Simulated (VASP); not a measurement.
Given:

```
AlSi63
1.0
   10.93707     0.00000     0.00000
    0.00000    10.93707     0.00000
    0.00000     0.00000    10.93707
Si Al
63 1
Direct
  0.50000   0.00000   0.00000
  0.62500   0.12500   0.12500
  0.75000   0.25000   0.00000
  0.87500   0.37500   0.12500
  0.75000   0.00000   0.25000
  0.87500   0.12500   0.37500
  0.00000   0.00000   0.00000
  0.12500   0.12500   0.12500
  0.25000   0.25000   0.00000
  0.37500   0.37500   0.12500
  0.50000   0.50000   0.00000
  0.62500   0.62500   0.12500
  0.75000   0.75000   0.00000
  0.87500   0.87500   0.12500
  0.25000   0.00000   0.25000
  0.37500   0.12500   0.37500
  0.50000   0.25000   0.25000
  0.62543   0.37930   0.37866
  0.75000   0.50000   0.25000
  0.87500   0.62500   0.37500
  0.50000   0.00000   0.50000
  0.62500   0.12500   0.62500
  0.75000   0.25000   0.50000
  0.87500   0.37500   0.62500
  0.75000   0.00000   0.75000
  0.87500   0.12500   0.87500
  0.00000   0.50000   0.00000
  0.12500   0.62500   0.12500
  0.25000   0.75000   0.00000
  0.37500   0.87500   0.12500
  0.00000   0.25000   0.25000
  0.12500   0.37500   0.37500
  0.25000   0.50000   0.25000
  0.37597   0.62676   0.37537
  0.50000   0.75000   0.25000
  0.62500   0.87500   0.37500
  0.00000   0.00000   0.50000
  0.12500   0.12500   0.62500
  0.25000   0.25000   0.50000
  0.37612   0.37931   0.62652
  0.62281   0.62123   0.62660
  0.75000   0.75000   0.50000
  0.87500   0.87500   0.62500
  0.25000   0.00000   0.75000
  0.37500   0.12500   0.87500
  0.50000   0.25000   0.75000
  0.62500   0.37500   0.87500
  0.75000   0.50000   0.75000
  0.87500   0.62500   0.87500
  0.00000   0.75000   0.25000
  0.12500   0.87500   0.37500
  0.00000   0.50000   0.50000
  0.12500   0.62500   0.62500
  0.25000   0.75000   0.50000
  0.37500   0.87500   0.62500
  0.00000   0.25000   0.75000
  0.12500   0.37500   0.87500
  0.25000   0.50000   0.75000
  0.37500   0.62500   0.87500
  0.50000   0.75000   0.75000
  0.62500   0.87500   0.87500
  0.00000   0.75000   0.75000
  0.12500   0.87500   0.87500
  0.49951   0.49746   0.50355
```
Cell charge -2.

Method: PBE GGA, VASP's PBE PAW potentials (set 64) (plane waves; VASP 6.6.1). Settings: PREC = Normal, LREAL = Auto, ISYM = 0, NELECT = 257.0, EDIFF = 1E-5, 400 eV cut-off, 1×1×1 Γ-centred mesh, Gaussian smearing of 0.050 eV, potentials Si Al. Starting moments (MAGMOM): 64*0.0156. The cell's moment is fixed (NUPDOWN = 1).

The cell is charged, with a uniform compensating background. The supercell is sampled at Γ alone, which is coarse: total energies, pressure and levels can be off, energies of defects by several tenths of an eV.

**Question.** The ions are relaxed. What does this cell relax into?

**Answer.** 
```
AlSi63
1.0
   10.93707     0.00000     0.00000
    0.00000    10.93707     0.00000
    0.00000     0.00000    10.93707
Si Al
63 1
Direct
  0.50001   0.00017   0.00028
  0.62427   0.12428   0.12454
  0.74991   0.25000   0.00024
  0.87574   0.37565   0.12442
  0.74987   0.99999   0.25027
  0.87589   0.12427   0.37560
  0.99999   0.99998   0.99996
  0.12500   0.12498   0.12498
  0.25027   0.25022   0.00011
  0.37535   0.37528   0.12566
  0.49998   0.49994   0.00015
  0.62484   0.62483   0.12535
  0.74989   0.74987   0.99987
  0.87501   0.87502   0.12498
  0.25030   0.00025   0.25030
  0.37542   0.12574   0.37529
  0.50170   0.24959   0.24952
  0.62790   0.37270   0.37272
  0.75090   0.49880   0.24927
  0.87462   0.62494   0.37532
  0.50001   0.00005   0.49999
  0.62476   0.12543   0.62479
  0.75094   0.24919   0.49868
  0.87479   0.37512   0.62491
  0.74980   0.00001   0.74984
  0.87504   0.12496   0.87498
  0.99988   0.49998   0.00039
  0.12418   0.62422   0.12439
  0.25002   0.74997   0.00025
  0.37565   0.87603   0.12434
  0.00012   0.25026   0.25021
  0.12558   0.37537   0.37522
  0.24935   0.50153   0.24929
  0.37228   0.62811   0.37225
  0.49879   0.75102   0.24910
  0.62491   0.87452   0.37540
  0.99976   0.99991   0.50003
  0.12411   0.12400   0.62434
  0.24909   0.24921   0.50157
  0.37148   0.37212   0.62873
  0.62784   0.62764   0.62857
  0.75067   0.75056   0.50170
  0.87561   0.87579   0.62434
  0.25018   0.00007   0.74989
  0.37567   0.12414   0.87594
  0.49862   0.24913   0.75106
  0.62488   0.37507   0.87490
  0.75114   0.50113   0.75127
  0.87609   0.62430   0.87602
  0.00008   0.74993   0.25021
  0.12419   0.87613   0.37564
  0.00001   0.50000   0.49997
  0.12524   0.62494   0.62477
  0.24905   0.75105   0.49862
  0.37521   0.87466   0.62486
  0.00019   0.25010   0.74995
  0.12394   0.37569   0.87626
  0.24865   0.49900   0.75143
  0.37515   0.62497   0.87492
  0.50136   0.75104   0.75119
  0.62435   0.87615   0.87603
  0.99988   0.74995   0.74984
  0.12498   0.87506   0.87498
  0.49947   0.50002   0.50078
```
Cell charge -2. The cell ends with 1.00 μB, on the first 30 sites 0.00 0.00 0.00 0.00 0.00 0.00 0.00 0.00 0.00 0.00 0.00 0.00 0.00 0.00 0.00 0.00 0.00 0.00 0.00 0.00 0.00 0.00 0.00 0.00 0.00 0.00 0.00 0.00 0.00 0.00 μB.

**Question.** How much energy does the relaxation gain?

**Answer.** The energy (σ→0) changes by -3.8 meV/atom, in 8 ionic steps.

The cell is a supercell with a defect, built from Si (diamond): Al_Si, charge -2. Al is a single acceptor in silicon, so only the first added electron fills its level. The second goes into the conduction band and spreads over the cell, which is why no site carries a clear moment. This is Al_Si at charge -1 plus a free electron, not a bound -2 state.
